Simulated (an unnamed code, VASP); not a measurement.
# PdPt (Pt-Pd-Pd-Pt stack, (111) layers) in two plane-wave programs, part 2 of 3

Aim: how closely do two programs agree when they are given the same cell, functional and k mesh? The cell is taken from a series of runs on this material, whose earlier steps may have relaxed, scaled, displaced or heated it; both programs get it as it stands.

VASP 6.6.1 and the unnamed code.

So far: The starting structure; the unnamed code: zone-centre phonons, LDA.

**3. VASP: zone-centre phonons, LDA**

Level of this step: LDA; plane waves and PAW (Pt, Pd) (VASP).

The same cell, functional (in two slightly different forms), mesh and smearing now go to VASP, with its own data sets.

Lines of VASP's logs that name or quote its potential files are left out.

Input file INCAR:

```
SYSTEM = PdPt
PREC = Accurate
ENCUT = 500
EDIFF = 1E-08
NELM = 120
ISMEAR = 1
SIGMA = 0.2
LREAL = .FALSE.
ALGO = Normal
GGA = PW92
NBANDS = 26
LASPH = .TRUE.
LORBIT = 11
LWAVE = .FALSE.
LCHARG = .FALSE.
ISIF = 2
IBRION = 8
GGA_COMPAT = .FALSE.
NELMDL = -8
KPAR = 2
```

Input file POSCAR:

```
PdPt
1.0
    2.6643989661     -0.0000027962      0.0000000000
   -1.3321970614      2.3074385885      0.0000000000
    0.0000000000      0.0000000000     37.2753573569
Pt Pd
2 2
Direct
    0.0000000000      0.0000000000      0.1466396072
    0.0000000000      0.0000000000      0.3292157905
    0.3333333333      0.6666666667      0.2079079767
    0.6666666667      0.3333333333      0.2679474210
```

Input file KPOINTS:

```
Automatic mesh
0
Gamma
8 8 1
0 0 0
```

PAW data sets: Pt and Pd (LDA family, release 64).

Command:

```
$ mpirun -np 2 vasp_std
```

Log:

```text
[banner, memory and clock lines left out]
running    2 mpi-ranks, on    1 nodes
 distrk:  each k-point on    1 cores,    2 groups
 distr:  one band on    1 cores,    1 groups

 POSCAR found type information on POSCAR PtPd
 POSCAR found :  2 types and       4 ions
|                                                                             |
|               ----> ADVICE to this user running VASP <----                  |
|                                                                             |
|     You enforced a specific xc type in the INCAR file but a different       |
|     [... a line on the potential file left out ...]
|     I HOPE YOU KNOW WHAT YOU ARE DOING!                                     |
|                                                                             |

 LDA part: xc-table for (Slater(with rela. corr.)+PW92), standard interpolation
 POSCAR, INCAR and KPOINTS ok, starting setup
 FFT: planning ... GRIDC
 FFT: planning ... GRID_SOFT
 FFT: planning ... GRID
 WAVECAR not read
 entering main loop
       N       E                     dE             d eps       ncg     rms          rms(c)
DAV:   1     0.277290796419E+03    0.27729E+03   -0.16537E+04   536   0.121E+03
DAV:   2    -0.118302794317E+02   -0.28912E+03   -0.27422E+03   672   0.261E+02
DAV:   3    -0.282111049009E+02   -0.16381E+02   -0.15544E+02   616   0.610E+01
DAV:   4    -0.286876236939E+02   -0.47652E+00   -0.46548E+00   638   0.100E+01
DAV:   5    -0.286995874565E+02   -0.11964E-01   -0.11923E-01   626   0.154E+00
DAV:   6    -0.286998813351E+02   -0.29388E-03   -0.29386E-03   698   0.249E-01
DAV:   7    -0.286998928375E+02   -0.11502E-04   -0.11502E-04   640   0.439E-02
DAV:   8    -0.286998933751E+02   -0.53760E-06   -0.53754E-06   676   0.837E-03    0.221E+01
DAV:   9    -0.313020284801E+02   -0.26021E+01   -0.43822E+01   532   0.448E+01    0.238E+01
DAV:  10    -0.280818656512E+02    0.32202E+01   -0.28064E+01   552   0.459E+01    0.130E+01
DAV:  11    -0.267505383236E+02    0.13313E+01   -0.30748E+00   562   0.169E+01    0.298E+00
DAV:  12    -0.266526767044E+02    0.97862E-01   -0.47605E-01   598   0.489E+00    0.111E+00
DAV:  13    -0.266624713767E+02   -0.97947E-02   -0.18074E-01   554   0.335E+00    0.166E+00
DAV:  14    -0.266417815782E+02    0.20690E-01   -0.89809E-02   548   0.218E+00    0.219E-01
[...]
DAV:  25    -0.266415140414E+02   -0.14370E-05   -0.34541E-08   416   0.713E-04    0.243E-04
DAV:  26    -0.266415151150E+02   -0.10736E-05   -0.28463E-08   402   0.750E-04    0.375E-04
DAV:  27    -0.266415153161E+02   -0.20111E-06   -0.37893E-09   412   0.394E-04    0.925E-05
DAV:  28    -0.266415155506E+02   -0.23450E-06   -0.27599E-09   358   0.184E-04    0.457E-05
DAV:  29    -0.266415155660E+02   -0.15400E-07   -0.49038E-11   312   0.538E-05    0.216E-05
DAV:  30    -0.266415156067E+02   -0.40656E-07   -0.18120E-10   344   0.573E-05    0.470E-05
DAV:  31    -0.266415156202E+02   -0.13481E-07   -0.58153E-11   304   0.565E-05    0.737E-06
DAV:  32    -0.266415156240E+02   -0.38640E-08    0.12254E-11   282   0.164E-05
   1 F= -.26641516E+02 E0= -.26640248E+02  d E =-.380344E-02
 Linear response reoptimize wavefunctions to high precision
DAV:   1    -0.266415156260E+02   -0.19618E-08    0.43279E-11   326   0.133E-05
DAV:   2    -0.266415156260E+02   -0.43656E-10    0.66362E-11   294   0.489E-06
 Linear response DOF=           4
 Linear response progress:
  Degree of freedom:   1/  4
       N       E                     dE             d eps       ncg     rms          rms(c)
RMM:   1    -0.222906678448E+00   -0.22291E+00   -0.22001E-01  2789   0.287E+00
RMM:   2    -0.221832978117E+00    0.10737E-02   -0.35181E-03  2669   0.366E-01    0.115E-01
RMM:   3    -0.221065252246E+00    0.76773E-03   -0.24969E-04  2663   0.933E-02    0.638E-02
RMM:   4    -0.220710277866E+00    0.35497E-03   -0.47410E-04  2834   0.105E-01    0.173E-01
RMM:   5    -0.220485883021E+00    0.22439E-03   -0.34679E-05  2791   0.303E-02    0.150E-02
RMM:   6    -0.220471092512E+00    0.14791E-04   -0.30101E-06  2780   0.971E-03    0.110E-02
RMM:   7    -0.220454634377E+00    0.16458E-04   -0.42311E-06  2860   0.110E-02    0.258E-02
RMM:   8    -0.220406314559E+00    0.48320E-04   -0.35398E-06  2839   0.985E-03    0.320E-03
RMM:   9    -0.220405158714E+00    0.11558E-05   -0.14560E-06  2806   0.259E-03    0.153E-03
RMM:  10    -0.220403915136E+00    0.12436E-05   -0.88111E-08  2818   0.892E-04    0.873E-04
RMM:  11    -0.220403231844E+00    0.68329E-06   -0.49333E-08  2836   0.338E-04    0.380E-04
RMM:  12    -0.220403007794E+00    0.22405E-06   -0.12592E-08  2879   0.763E-05    0.204E-04
RMM:  13    -0.220402966914E+00    0.40881E-07   -0.95801E-09  2884   0.436E-05    0.232E-05
RMM:  14    -0.220402976095E+00   -0.91808E-08   -0.49408E-09  2863   0.101E-05    0.657E-06
 first order change of Fermi-energy  -0.17395E-05
 force on displaced ion       1 direction 1 :  -0.812   0.000  -0.001
 Linear response progress:
  Degree of freedom:   2/  4
       N       E                     dE             d eps       ncg     rms          rms(c)
RMM:   1    -0.344835629588E+00   -0.34484E+00   -0.26466E-01   828   0.314E+00
RMM:   2    -0.341317922535E+00    0.35177E-02   -0.50478E-03   787   0.437E-01    0.273E-01
RMM:   3    -0.353468254313E+00   -0.12150E-01   -0.22772E-03   808   0.236E-01    0.137E+00
RMM:   4    -0.343684220129E+00    0.97840E-02   -0.35722E-04   809   0.973E-02    0.686E-01
RMM:   5    -0.343053588657E+00    0.63063E-03   -0.14484E-03   947   0.203E-01    0.530E-01
RMM:   6    -0.341684030026E+00    0.13696E-02   -0.91243E-04   862   0.154E-01    0.185E-01
RMM:   7    -0.341535646944E+00    0.14838E-03   -0.14138E-04   812   0.655E-02    0.117E-01
RMM:   8    -0.341397090629E+00    0.13856E-03   -0.68319E-05   818   0.451E-02    0.165E-02
RMM:   9    -0.341335560551E+00    0.61530E-04   -0.31987E-06   824   0.876E-03    0.348E-03
RMM:  10    -0.341325883480E+00    0.96771E-05   -0.27872E-07   835   0.211E-03    0.301E-03
RMM:  11    -0.341321503429E+00    0.43801E-05    0.45938E-08   847   0.778E-04    0.342E-04
RMM:  12    -0.341320378925E+00    0.11245E-05    0.13885E-08   843   0.180E-04    0.159E-04
RMM:  13    -0.341320566396E+00   -0.18747E-06    0.71162E-08   861   0.802E-05    0.557E-05
RMM:  14    -0.341320844062E+00   -0.27767E-06    0.24015E-08   859   0.350E-05    0.463E-05
RMM:  15    -0.341321152449E+00   -0.30839E-06    0.71863E-10   872   0.401E-05    0.485E-05
RMM:  16    -0.341321251053E+00   -0.98605E-07    0.45090E-09   885   0.244E-05    0.165E-05
RMM:  17    -0.341321416694E+00   -0.16564E-06    0.10453E-08   903   0.349E-05    0.705E-06
RMM:  18    -0.341321428099E+00   -0.11405E-07    0.15086E-08   821   0.106E-05    0.240E-06
RMM:  19    -0.341321436870E+00   -0.87708E-08   -0.92748E-10   751   0.951E-06    0.432E-06
 first order change of Fermi-energy   0.19106E+00
 force on displaced ion       1 direction 3 :  -0.000   0.000  -6.704
 Linear response progress:
  Degree of freedom:   3/  4
       N       E                     dE             d eps       ncg     rms          rms(c)
RMM:   1    -0.239838397121E+00   -0.23984E+00   -0.24610E-01  2802   0.299E+00
RMM:   2    -0.236720297520E+00    0.31181E-02   -0.34051E-03  2659   0.376E-01    0.998E-02
RMM:   3    -0.236337305978E+00    0.38299E-03   -0.25605E-04  2668   0.896E-02    0.513E-02
RMM:   4    -0.236171240270E+00    0.16607E-03   -0.33506E-04  2764   0.898E-02    0.819E-02
RMM:   5    -0.236123576573E+00    0.47664E-04   -0.11241E-05  2777   0.196E-02    0.166E-02
RMM:   6    -0.236057462125E+00    0.66114E-04   -0.58761E-06  2764   0.132E-02    0.138E-02
RMM:   7    -0.236037060853E+00    0.20401E-04   -0.30707E-06  2822   0.930E-03    0.164E-02
RMM:   8    -0.236016022429E+00    0.21038E-04   -0.15481E-06  2799   0.721E-03    0.420E-03
RMM:   9    -0.236014745560E+00    0.12769E-05   -0.23386E-07  2795   0.246E-03    0.573E-04
RMM:  10    -0.236011499022E+00    0.32465E-05    0.48706E-07  2824   0.526E-04    0.448E-04
RMM:  11    -0.236009698086E+00    0.18009E-05    0.20167E-07  2833   0.244E-04    0.716E-05
RMM:  12    -0.236009139972E+00    0.55811E-06    0.13142E-07  2869   0.730E-05    0.386E-05
RMM:  13    -0.236009109641E+00    0.30330E-07   -0.44924E-08  2853   0.333E-05    0.139E-05
RMM:  14    -0.236009083306E+00    0.26335E-07   -0.25984E-08  2898   0.989E-06    0.357E-06
RMM:  15    -0.236009072722E+00    0.10584E-07   -0.41871E-09  2758   0.459E-06    0.440E-06
RMM:  16    -0.236009075741E+00   -0.30188E-08   -0.40228E-09  1803   0.143E-06    0.104E-06
 first order change of Fermi-energy   0.31777E-03
 force on displaced ion       3 direction 1 :  -2.362   0.001   0.000
 Linear response progress:
  Degree of freedom:   4/  4
       N       E                     dE             d eps       ncg     rms          rms(c)
RMM:   1    -0.322341885619E+00   -0.32234E+00   -0.29391E-01   856   0.317E+00
RMM:   2    -0.311385474680E+00    0.10956E-01   -0.41082E-03   782   0.425E-01    0.243E-01
RMM:   3    -0.312598729014E+00   -0.12133E-02   -0.43814E-04   819   0.108E-01    0.437E-01
RMM:   4    -0.311571478733E+00    0.10273E-02   -0.90755E-05   809   0.469E-02    0.146E-01
RMM:   5    -0.313503259296E+00   -0.19318E-02   -0.12843E-03  1049   0.166E-01    0.575E-01
RMM:   6    -0.311930745787E+00    0.15725E-02   -0.74509E-04   944   0.137E-01    0.869E-02
RMM:   7    -0.311880965855E+00    0.49780E-04   -0.47203E-05   813   0.387E-02    0.552E-02
RMM:   8    -0.311850075974E+00    0.30890E-04   -0.19674E-05   811   0.218E-02    0.264E-02
RMM:   9    -0.311818944882E+00    0.31131E-04   -0.52742E-07   815   0.676E-03    0.940E-03
RMM:  10    -0.311811718341E+00    0.72265E-05   -0.17288E-07   829   0.221E-03    0.958E-04
RMM:  11    -0.311809672621E+00    0.20457E-05   -0.50032E-08   855   0.423E-04    0.422E-04
RMM:  12    -0.311808797381E+00    0.87524E-06   -0.19163E-07   840   0.132E-04    0.468E-05
RMM:  13    -0.311808592159E+00    0.20522E-06    0.75040E-08   853   0.443E-05    0.453E-05
RMM:  14    -0.311808619431E+00   -0.27272E-07    0.49871E-09   866   0.163E-05    0.990E-06
RMM:  15    -0.311808654409E+00   -0.34978E-07   -0.63220E-09   873   0.203E-05    0.721E-06
RMM:  16    -0.311808657618E+00   -0.32090E-08   -0.21912E-08   810   0.791E-06    0.662E-06
 first order change of Fermi-energy  -0.33078E-01
 force on displaced ion       3 direction 3 :   0.000  -0.000 -12.884
 Linear response finished
```

(Continued in part 3 of 3.)

[Lines on the potential files, build, host, timing and source positions are cut from VASP's logs without a mark.]

[Logs are printed without paths, hosts, clocks, repeated set-up lines and the standing remarks that a program may print on its own settings, such as how far it seeks lower states.]

[Hosts, paths, dates, database ids (printed as entryN), source tags and the programs' standing remarks are cut or masked in the printed files.]

[VASP runs that did not converge can be left out without a line of their own.]
